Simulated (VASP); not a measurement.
A convergence study with VASP on MnO$_{2}$ (space group no. 136 when undisturbed): a few settings are varied, all else stays as given below, so the limit is that of these other settings. One atom is moved off its site, so that forces are finite. E is the energy extrapolated to zero smearing.

```yaml
crystal:
  lattice:
    - [4.37800, 0.00000, 0.00000]
    - [0.00000, 4.37800, 0.00000]
    - [0.00000, 0.00000, 2.85565]
  atoms:
    - { symbol: Mn, position: [0.00000, 0.00000, 0.01751], spin: 3.0 }
    - { symbol: Mn, position: [0.50000, 0.50000, 0.50000], spin: -3.0 }
    - { symbol: O, position: [0.30500, 0.30500, 0.00000] }
    - { symbol: O, position: [0.80500, 0.19500, 0.50000] }
    - { symbol: O, position: [0.19500, 0.80500, 0.50000] }
    - { symbol: O, position: [0.69500, 0.69500, 0.00000] }
```

Computed with LDA (Ceperley-Alder, Perdew-Zunger), VASP's LDA PAW potentials (set 64) (plane waves; VASP). The last row used: 400 eV cut-off, 6×6×9 Γ-centred mesh, Fermi-Dirac smearing of 0.020 eV, potentials Mn_pv O.

```json
[
 {"setting": "SIGMA = 1.0", "E (eV/atom)": "-8.9677", "pressure (GPa)": "-7.72", "largest force (eV/Å)": "0.770", "moment (μB)": "0.000", "irreducible k-points": "65"},
 {"setting": "SIGMA = 0.5", "E (eV/atom)": "-8.8070", "pressure (GPa)": "-19.89", "largest force (eV/Å)": "0.597", "moment (μB)": "-0.002", "irreducible k-points": "65"},
 {"setting": "SIGMA = 0.2", "E (eV/atom)": "(withheld)", "pressure (GPa)": "(withheld)", "largest force (eV/Å)": "(withheld)", "moment (μB)": "0.005", "irreducible k-points": "65"},
 {"setting": "SIGMA = 0.1", "E (eV/atom)": "(withheld)", "pressure (GPa)": "(withheld)", "largest force (eV/Å)": "(withheld)", "moment (μB)": "0.005", "irreducible k-points": "65"},
 {"setting": "SIGMA = 0.02", "E (eV/atom)": "-8.8719", "pressure (GPa)": "-18.40", "largest force (eV/Å)": "0.583", "moment (μB)": "0.009", "irreducible k-points": "65"}
]
```

Q: Some entries are withheld; supply them.

A: 
- SIGMA = 0.1, E (eV/atom): -8.8718
- SIGMA = 0.1, pressure (GPa): -18.69
- SIGMA = 0.1, largest force (eV/Å): 0.614
- SIGMA = 0.2, E (eV/atom): -8.8688
- SIGMA = 0.2, pressure (GPa): -19.00
- SIGMA = 0.2, largest force (eV/Å): 0.641

VASP warned of too few bands at SIGMA = 1.0; SIGMA = 0.5.

Left out are rungs that failed or repeat a setting and relaxations that didn't move; long series are thinned to 24 rows.

The structure is a typed MnO2 crystal (space group no. 136). The cell was not relaxed at this level, it is distorted from the ideal structure. At SIGMA = 1.0 and 0.5 the highest band is occupied, so these two rows lack bands and their values also carry that error.
